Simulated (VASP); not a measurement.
Here is a VASP 6.6.1 calculation.

Contents of INCAR:

```
PREC = Normal
ENCUT = 520
EDIFF = 1E-4
ISMEAR = 0
SIGMA = 0.15
LREAL = False
LASPH = True
NELM = 60
ALGO = Fast
ISIF = 3
LWAVE = False
LCHARG = False
GGA = PE
IBRION = 2
NSW = 24
EDIFFG = -0.08
```

File KPOINTS:

```
regular mesh
0
Gamma
  4 4 2
```

POSCAR

```
Zn2CdSeS2
1.0
    4.3208408000      0.0000000000      0.0000000000
   -2.1604204000      3.7419579000      0.0000000000
    0.0000000000      0.0000000000      7.1320131900
Zn Cd Se S
2 1 1 2
Direct
    0.3333333300      0.6666666700      0.3316380100
    0.6666666700      0.3333333300      0.6683619900
    0.0000000000      0.0000000000      0.0000000000
    0.0000000000      0.0000000000      0.5000000000
    0.3333333300      0.6666666700      0.7380549900
    0.6666666700      0.3333333300      0.2619450100
```

Potentials or basis: VASP PAW PBE potentials, release 64 (Zn, Cd, Se, S).

Command:

```sh
$ cat potpaw_PBE.64/Zn/POTCAR potpaw_PBE.64/Cd/POTCAR potpaw_PBE.64/Se/POTCAR potpaw_PBE.64/S/POTCAR > POTCAR
$ mpirun -np 1 vasp_std > vasp.out
```

Q: Estimate the space group after relaxing (to 0.05 Å).

A: P-3m1 (No. 164).

Q: Predict the relaxed volume.

A: 19.00 Å³/atom.

Q: Estimate the relaxed cell.

A: a = 3.780 Å, b = 3.780 Å, c = 9.211 Å, α = 90.00°, β = 90.00°, γ = 120.00°.

Q: Predict the band gap on the k mesh.

A: None (metal or under the smearing width).

Forces in eV/Å, atoms in the order of the input:
```
Zn   0.000  0.000  0.062
Zn   0.000  0.000 -0.062
Cd   0.000  0.000  0.000
Se   0.000  0.000  0.000
S    0.000  0.000 -0.012
S    0.000  0.000  0.012
```

Caveat: the k mesh is coarse (spacing up to 0.44 Å⁻¹), so the values aren't converged; the relaxation stopped at a loose force limit of 0.08 eV/Å, so its end isn't a converged minimum.

Cost: the PBE cell relaxation behind this (6 atoms in its input) took 2.3 min on one MPI rank of Intel Xeon 6975P-C (Granite Rapids). The host was shared with other jobs.
